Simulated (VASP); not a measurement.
A 62-atom supercell of GaP (zinc blende) holds Ga vacancy with a neighbouring P vacancy in charge state -1. It is relaxed twice, with the total moment held at 1 and at 3 μB. The numbers are results of PBE GGA, VASP's PBE PAW potentials (set 64) (plane waves; VASP), not measurements. Run with PREC = Normal, LREAL = Auto, ISYM = 0, NELECT = 249.0, EDIFF = 1E-5, 400 eV cut-off, 1×1×1 Γ-centred mesh, Gaussian smearing of 0.050 eV, potentials Ga P.

The cell is charged, with a uniform compensating background. The supercell is sampled at Γ alone, which is coarse: total energies, pressure and levels can be off, energies of defects by several tenths of an eV.

Task: Which spin state lies lower, and by how much?

Result: The state with 1 μB lies lower, by 1.12 eV.

The cell is a supercell with a defect, built from GaP (zinc blende).
